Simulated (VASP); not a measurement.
# TiPd (Pm-3m) in VASP: single point with PBEsol

Aim: the single point of TiPd with PBEsol.

Everything below comes from runs of VASP 6.6.1. Logs are shortened: lines on timing, memory, paths and dates and some standing lists are left out, and cuts for length are marked.

### Step 1. The cell of the first run

It takes space group Pm-3m (No. 221, cubic). The conventional cell has a = 3.133 Å, b = 3.133 Å, c = 3.133 Å, α = 90.00°, β = 90.00°, γ = 90.00°. Within 3.6 Å of Ti (site symmetry m-3m) lie 8 Pd at 2.71 Å and 6 Ti at 3.13 Å. Pd (site symmetry m-3m) has 8 Ti at 2.71 Å and 6 Pd at 3.13 Å within 3.6 Å.

### Step 2. Single point, PBEsol

The input, INCAR:

```
SYSTEM = TiPd
PREC = Accurate
ENCUT = 500
EDIFF = 1E-6
ISMEAR = 1
SIGMA = 0.1
LREAL = .False.
LASPH = .True.
NELM = 120
ALGO = Normal
ISIF = 2
LWAVE = .False.
LCHARG = .False.
GGA = PS
NBANDS = 18
GGA_COMPAT = .False.
```

The input, KPOINTS:

```
regular mesh
0
Gamma
  13 13 13
  0 0 0
```

The input, POSCAR:

```
TiPd
1.0
    3.1330899367      0.0000000000      0.0000000000
    0.0000000000      3.1330899367      0.0000000000
    0.0000000000      0.0000000000      3.1330899367
Ti Pd
1 1
Direct
    0.0000000000      0.0000000000      0.0000000000
    0.5000000000      0.5000000000      0.5000000000
```

Potentials or basis: VASP PAW PBE potentials, release 64 (Ti_sv, Pd).

The run is started by

```sh
> cat potpaw_PBE.64/Ti_sv/POTCAR potpaw_PBE.64/Pd/POTCAR > POTCAR
> mpirun -np 1 vasp_std > vasp.out
```

OUTCAR:

```text
SYSTEM = TiPd
   PREC = Accurate
   ENCUT = 500
   EDIFF = 1E-6
   ISMEAR = 1
   LREAL = .False.
   LASPH = .True.
   NELM = 120
   ISIF = 2
   GGA = PS

 ion  position               nearest neighbor table
   1  0.000  0.000  0.000-   2 2.71   2 2.71   2 2.71   2 2.71   2 2.71   2 2.71   2 2.71   2 2.71

   2  0.500  0.500  0.500-   1 2.71   1 2.71   1 2.71   1 2.71   1 2.71   1 2.71   1 2.71   1 2.71

  LATTYP: Found a simple cubic cell.
 ALAT       =     3.1330899367

  Lattice vectors:

 A1 = (   3.1330899367,   0.0000000000,   0.0000000000)
 A2 = (   0.0000000000,   3.1330899367,   0.0000000000)
 A3 = (   0.0000000000,   0.0000000000,   3.1330899367)

Analysis of symmetry for initial positions (statically):
=====================================================================
 Subroutine PRICEL returns:
 Original cell was already a primitive cell.

 Routine SETGRP: Setting up the symmetry group for a
 simple cubic supercell.

 Subroutine GETGRP returns: Found 48 space group operations
 (whereof 48 operations were pure point group operations)
 out of a pool of 48 trial point group operations.

The static configuration has the point symmetry O_h .

Analysis of symmetry for dynamics (positions and initial velocities):
=====================================================================
 Subroutine PRICEL returns:
 Original cell was already a primitive cell.

 Routine SETGRP: Setting up the symmetry group for a
 simple cubic supercell.

 Subroutine GETGRP returns: Found 48 space group operations
 (whereof 48 operations were pure point group operations)
 out of a pool of 48 trial point group operations.

The dynamic configuration has the point symmetry O_h .

 Subroutine INISYM returns: Found 48 space group operations
 (whereof 48 operations are pure point group operations),
 and found     1 'primitive' translations

----------------------------------------------------------------------------------------

                                     Primitive cell

  volume of cell :      30.7552

  direct lattice vectors                    reciprocal lattice vectors
     3.133089937  0.000000000  0.000000000     0.319173730  0.000000000  0.000000000
     0.000000000  3.133089937  0.000000000     0.000000000  0.319173730  0.000000000
     0.000000000  0.000000000  3.133089937     0.000000000  0.000000000  0.319173730

  length of vectors
     3.133089937  3.133089937  3.133089937     0.319173730  0.319173730  0.319173730

  position of ions in fractional coordinates (direct lattice)
     0.000000000  0.000000000  0.000000000
     0.500000000  0.500000000  0.500000000

  ion indices of the primitive-cell ions
   primitive index   ion index
                 1           1
                 2           2

----------------------------------------------------------------------------------------

 KPOINTS: regular mesh

Automatic generation of k-mesh.
 Grid dimensions read from file:
 generate k-points for:   13   13   13

 Generating k-lattice:

  Cartesian coordinates                     Fractional coordinates (reciprocal lattice)
     0.024551825  0.000000000  0.000000000     0.076923077  0.000000000  0.000000000
     0.000000000  0.024551825  0.000000000     0.000000000  0.076923077  0.000000000
     0.000000000  0.000000000  0.024551825     0.000000000  0.000000000  0.076923077

  Length of vectors
     0.024551825  0.024551825  0.024551825

  Shift w.r.t. Gamma in fractional coordinates (k-lattice)
     0.000000000  0.000000000  0.000000000

 Subroutine IBZKPT returns following result:
 ===========================================

 Found     84 irreducible k-points:

 Following reciprocal coordinates:
            Coordinates               Weight
  0.000000  0.000000  0.000000      1.000000
  0.076923  0.000000  0.000000      6.000000
  0.153846  0.000000  0.000000      6.000000
  0.230769  0.000000  0.000000      6.000000
  0.307692  0.000000  0.000000      6.000000
  0.384615  0.000000  0.000000      6.000000
[... 16 lines left out ...]
  0.307692  0.307692  0.000000     12.000000
  0.384615  0.307692  0.000000     24.000000
 [... further k-points ...]
   k-points           NKPTS =     84   k-points in BZ     NKDIM =     84   number of bands    NBANDS=     18
   number of dos      NEDOS =    301   number of ions     NIONS =      2
   total plane-waves  NPLWV =  13824
   dimension x,y,z NGX =    24 NGY =   24 NGZ =   24
   dimension x,y,z NGXF=    48 NGYF=   48 NGZF=   48
   ions per type =               1   1
   NGX,Y,Z   is equivalent  to a cutoff of  12.73, 12.73, 12.73 a.u.
   NGXF,Y,Z  is equivalent  to a cutoff of  25.47, 25.47, 25.47 a.u.
 SYSTEM =  TiPd
   PREC   = accura    normal or accurate (medium, high low for compatibility)
   ISTART =      0    job   : 0-new  1-cont  2-samecut
   ICHARG =      2    charge: 1-file 2-atom 10-const
   ISPIN  =      1    spin polarized calculation?
   LNONCOLLINEAR =      F non collinear calculations
   LSORBIT =      F    spin-orbit coupling
   LASPH  =      T    aspherical Exc in radial PAW
   ENCUT  =  500.0 eV  36.75 Ry    6.06 a.u.   5.71  5.71  5.71*2*pi/ulx,y,z
   NELM   =    120;   NELMIN=  2; NELMDL= -5     # of ELM steps
   EDIFF  = 0.1E-05   stopping-criterion for ELM
   LREAL  =      F    real-space projection
   EDIFFG = 0.1E-04   stopping-criterion for IOM
   NSW    =      0    number of steps for IOM
   IBRION =     -1    ionic relax: 0-MD 1-quasi-New 2-CG
   NFREE  =      0    steps in history (QN), initial steepest desc. (CG)
   ISIF   =      2    stress and relaxation
   ISYM   =      2    0-nonsym 1-usesym 2-fastsym
   POTIM  = 0.5000    time-step for ionic-motion
   TEBEG  =    0.0;   TEEND  =   0.0 temperature during run
   PSTRESS=    0.0 pullay stress
   NELECT =      22.0000    total number of electrons
   NUPDOWN=      -1.0000    fix difference up-down
   EMIN   =  10.00;   EMAX   =-10.00  energy-range for DOS
   EFERMI =   0.00;   METHOD = LEGACY
   ISMEAR =     1;   SIGMA  =   0.10  broadening in eV -4-tet -1-fermi 0-gaus
   EFERMI_NEDOS =   21; number of points for ismear=-14 and -15
   IALGO  =     38    algorithm
   IMIX   =      4    mixing-type and parameters
     AMIX     =   0.40;   BMIX     =  1.00
     AMIX_MAG =   1.60;   BMIX_MAG =  1.00
  volume/ion in A,a.u.               =      15.38       103.77
  Fermi-wavevector in a.u.,A,eV,Ry     =   1.464118  2.766783 29.166029  2.143643
  Thomas-Fermi vector in A             =   2.580132
   LORBIT       =      0    0 simple, 1 ext, 2 COOP (PROOUT), +10 PAW based schemes
   GGA     = PS    functional components
   LHFCALC =     F    Hartree Fock is set to
   AEXX    =    0.0000 exact exchange contribution
   IVDW    =     0    specifies the selected vdW correction
   LEPSILON=     F    determine dielectric tensor
   LRPA    =     F    only Hartree local field effects (RPA)
 non-spin polarized calculation
 Methfessel and Paxton  Order N= 1 SIGMA  =   0.10
  energy-cutoff  :      500.00
  volume of cell :       30.76
 maximum number of plane-waves:       800
 NGX is ok and might be reduce to    24
   NGX = 11   NGY = 11   NGZ = 11

 number of electron      22.0000004 magnetization

 Free energy of the ion-electron system (eV)
  ---------------------------------------------------
  ext. energy  EPLUGINS =         0.00000000
  ---------------------------------------------------
  free energy    TOTEN  =       -15.25623290 eV

  energy without entropy =      -15.25857434  energy(sigma->0) =      -15.25701338

 E-fermi :  10.1076     XC(G=0): -12.6936

 val. band max:       10.1057679836   @ k =   0.4615   0.2308   0.0000
 cond. band min:      10.1210292774   @ k =   0.3846   0.1538   0.1538
 fundamental gap:      0.0152612938
 Fermi energy:        10.1076452474

 k-point     1 :       0.0000    0.0000    0.0000
  band No.  band energies     occupation
      1     -47.1526      2.00000
      2     -23.3970      2.00000
      3     -23.3970      2.00000
      4     -23.3970      2.00000
      5       2.5584      2.00000
      6       4.7265      2.00000
[... 10 lines left out ...]
     17      18.2845      0.00000
     18      18.2845      0.00000

 k-point     2 :       0.0769    0.0000    0.0000
  band No.  band energies     occupation
      1     -47.1516      2.00000
      2     -23.4081      2.00000
      3     -23.3964      2.00000
      4     -23.3964      2.00000
      5       2.6699      2.00000
      6       4.7686      2.00000
[... 10 lines left out ...]
     17      18.5772      0.00000
     18      18.5772      0.00000

 k-point     3 :       0.1538    0.0000    0.0000
  band No.  band energies     occupation
      1     -47.1487      2.00000
      2     -23.4387      2.00000
      3     -23.3948      2.00000
      4     -23.3948      2.00000
      5       2.9948      2.00000
      6       4.8904      2.00000
[... 10 lines left out ...]
     17      19.3667      0.00000
     18      19.3667      0.00000

 k-point     4 :       0.2308    0.0000    0.0000
  band No.  band energies     occupation
      1     -47.1446      2.00000
      2     -23.4816      2.00000
      3     -23.3925      2.00000
      4     -23.3925      2.00000
      5       3.5009      2.00000
      6       5.0776      2.00000
[... 10 lines left out ...]
     17      20.4922      0.00000
     18      20.4922      0.00000

 k-point     5 :       0.3077    0.0000    0.0000
  band No.  band energies     occupation
      1     -47.1402      2.00000
      2     -23.5268      2.00000
      3     -23.3901      2.00000
      4     -23.3901      2.00000
      5       4.1165      2.00000
      6       5.3019      2.00000
[... 10 lines left out ...]
     17      21.8284      0.00000
     18      21.8284      0.00000

 k-point     6 :       0.3846    0.0000    0.0000
  band No.  band energies     occupation
      1     -47.1366      2.00000
      2     -23.5641      2.00000
      3     -23.3881      2.00000
      4     -23.3881      2.00000
      5       4.6968      2.00000
      6       5.5159      2.00000
[... 10 lines left out ...]
     17      23.2833      0.00000
     18      23.2833      0.00000

 k-point     7 :       0.4615    0.0000    0.0000
  band No.  band energies     occupation
      1     -47.1346      2.00000
      2     -23.5850      2.00000
      3     -23.3870      2.00000
      4     -23.3870      2.00000
      5       5.0396      2.00000
      6       5.6523      2.00000
[... 10 lines left out ...]
     17      24.7189      0.00000
     18      24.7189      0.00000

 k-point     8 :       0.0769    0.0769    0.0000
  band No.  band energies     occupation
      1     -47.1506      2.00000
      2     -23.4086      2.00000
      3     -23.4063      2.00000
      4     -23.3958      2.00000
      5       2.7795      2.00000
      6       4.8208      2.00000
[... 10 lines left out ...]
     17      18.1737      0.00000
     18      18.8431      0.00000
[... 229 lines left out ...]
     17      17.9333      0.00000
     18      21.8281      0.00000

 k-point    20 :       0.3077    0.2308    0.0000
  band No.  band energies     occupation
      1     -47.1331      2.00000
      2     -23.5162      2.00000
      3     -23.4675      2.00000
      4     -23.3831      2.00000
      5       4.5774      2.00000
      6       5.3744      2.00000
[... 10 lines left out ...]
     17      18.4060      0.00000
     18      22.8052      0.00000

 k-point    21 :       0.3846    0.2308    0.0000
  band No.  band energies     occupation
      1     -47.1297      2.00000
      2     -23.5513      2.00000
      3     -23.4639      2.00000
      4     -23.3803      2.00000
      5       4.8749      2.00000
      6       5.3602      2.00000
[... 10 lines left out ...]
     17      19.2557      0.00000
     18      22.5491      0.00000

 k-point    22 :       0.4615    0.2308    0.0000
  band No.  band energies     occupation
      1     -47.1279      2.00000
      2     -23.5711      2.00000
      3     -23.4618      2.00000
      4     -23.3788      2.00000
      5       5.0778      2.00000
      6       5.2824      2.00000
[... 10 lines left out ...]
     17      20.1347      0.00000
     18      21.5251      0.00000

 k-point    23 :       0.3077    0.3077    0.0000
  band No.  band energies     occupation
      1     -47.1292      2.00000
      2     -23.5144      2.00000
      3     -23.5050      2.00000
      4     -23.3793      2.00000
      5       4.7325      2.00000
      6       5.2735      2.00000
[... 10 lines left out ...]
     17      17.9366      0.00000
     18      22.4136      0.00000

 k-point    24 :       0.3846    0.3077    0.0000
  band No.  band energies     occupation
      1     -47.1260      2.00000
      2     -23.5444      2.00000
      3     -23.5045      2.00000
      4     -23.3762      2.00000
      5       4.8332      2.00000
      6       5.1481      2.00000
[... 10 lines left out ...]
     17      18.2736      0.00000
     18      21.2204      0.00000

 [... further k-points ...]

------------------------ aborting loop because EDIFF is reached ----------------------------------------

  FORCE on cell =-STRESS in cart. coord.  units (eV):
  Direction    XX          YY          ZZ          XY          YZ          ZX
  --------------------------------------------------------------------------------------
  -------------------------------------------------------------------------------------
  Total       -0.0242515     -0.0242515     -0.0242515     -0.0000000     -0.0000000     -0.0000000
  in kB       -1.2633679     -1.2633679     -1.2633679     -0.0000000     -0.0000000     -0.0000000
  external PRESSURE =      -1.2633679 kB  Pullay stress =       0.0000000 kB

 VOLUME and BASIS-vectors are now :
 -----------------------------------------------------------------------------
  energy-cutoff  :      500.00
  volume of cell :       30.76
      direct lattice vectors                 reciprocal lattice vectors
     3.133089937  0.000000000  0.000000000     0.319173730  0.000000000  0.000000000
     0.000000000  3.133089937  0.000000000     0.000000000  0.319173730  0.000000000
     0.000000000  0.000000000  3.133089937     0.000000000  0.000000000  0.319173730

 POSITION                                       TOTAL-FORCE (eV/Angst)
 -----------------------------------------------------------------------------------
      0.00000      0.00000      0.00000         0.000000      0.000000      0.000000
      1.56654      1.56654      1.56654         0.000000      0.000000      0.000000
 -----------------------------------------------------------------------------------
    total drift:                                0.000000      0.000000     -0.000000

  FREE ENERGIE OF THE ION-ELECTRON SYSTEM (eV)
  ---------------------------------------------------
  free  energy   TOTEN  =       -15.2562329005 eV

  energy  without entropy=      -15.2585743426  energy(sigma->0) =      -15.25701338
```

Wall time 16 s (1 thread of Intel Xeon 8481C, shared host); peak memory 0.17 GiB.

What came out:

```
Free energy            : -15.2562 eV
Pressure               : -0.1 GPa
Band gap on the k mesh : zero (bands 11 and 12 overlap by 1.94 eV)
```

Caveat: the PAW data sets were made with another functional, which shifts forces and pressure a little.
